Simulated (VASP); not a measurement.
SrO in VASP 6.6.1, single-point calculation

INCAR

```
LCHARG = .FALSE.
NELM = 68
IBRION = -1
SIGMA = 0.02
LREAL = .FALSE.
ENCUT = 520
ISIF = 2
LASPH = .TRUE.
EDIFF = 1E-7
GGA = PE
ISMEAR = -1
PREC = Accurate
LWAVE = .FALSE.
NBANDS = 15
NSW = 0
```

KPOINTS

```
KPOINTS created by Atomic Simulation Environment
0
Gamma
1 1 1
0 0 0
```

POSCAR

```
Sr O
 1.0000000000000000
    -0.0578253663000000    2.5736648061000000    2.5736648061000000
     2.5736648061000000   -0.0578253663000000    2.5736648061000000
     2.5736648061000000    2.5736648061000000   -0.0578253663000000
 Sr  O
   1   1
Cartesian
  0.0000000000000000  0.0000000000000000  0.0000000000000000
  2.5447521229500003  2.5447521229500003  2.5447521229499994
```

The recommended PBE PAW datasets give the neutral cell 16 valence electrons.

Command

```
mpirun -np 1 vasp_std
```

OSZICAR

```
N       E                     dE             d eps       ncg     rms          rms(c)
DAV:   1     0.838540083208E+02    0.83854E+02   -0.95353E+03    30   0.105E+03
DAV:   2    -0.705040059653E+01   -0.90904E+02   -0.73428E+02    44   0.212E+02
DAV:   3    -0.985548623244E+01   -0.28051E+01   -0.27940E+01    30   0.399E+01
DAV:   4    -0.991128338014E+01   -0.55797E-01   -0.55778E-01    45   0.406E+00
DAV:   5    -0.991134068935E+01   -0.57309E-04   -0.57309E-04    30   0.176E-01    0.139E+01
DAV:   6    -0.472596620290E+01    0.51854E+01   -0.20320E+01    30   0.234E+01    0.128E+01
DAV:   7    -0.461077260911E+01    0.11519E+00   -0.42607E-01    37   0.428E+00    0.765E+00
DAV:   8    -0.465843331629E+01   -0.47661E-01   -0.17416E-01    30   0.405E+00    0.969E-01
DAV:   9    -0.466059054275E+01   -0.21572E-02   -0.16084E-02    37   0.923E-01    0.294E-01
DAV:  10    -0.466116125889E+01   -0.57072E-03   -0.19034E-03    30   0.371E-01    0.750E-02
DAV:  11    -0.466109576094E+01    0.65498E-04   -0.46828E-04    37   0.115E-01    0.293E-02
DAV:  12    -0.466109187538E+01    0.38856E-05   -0.39271E-05    44   0.375E-02    0.164E-02
DAV:  13    -0.466109101161E+01    0.86377E-06   -0.56757E-06    30   0.152E-02    0.474E-03
DAV:  14    -0.466109074326E+01    0.26835E-06   -0.10522E-06    37   0.544E-03    0.684E-04
DAV:  15    -0.466109066882E+01    0.74442E-07   -0.14916E-08    22   0.936E-04
   1 F= -.46610907E+01 E0= -.46610907E+01  d E =-.339097E-12
```

It converged. Results: gap between bands v and c on the k mesh 1.80 eV; least direct gap on the k mesh 1.80 eV; pressure 36.1 GPa. Band v is the last that the valence electrons fill when counted band by band, and c is the next.

Q: What is wrong with this input?

A: One k point for a small cell. On sound settings PBE gives a gap of 3.23 eV on its mesh and a pressure of 0.0 GPa for the intended cell. This run's energy (σ→0) differs from it by 3693 meV an atom.

The VASP run behind this (2 atoms in its input) took 4 s of wall time on one MPI rank of Intel Xeon Platinum 8488C. The host was shared, so the time is rough.
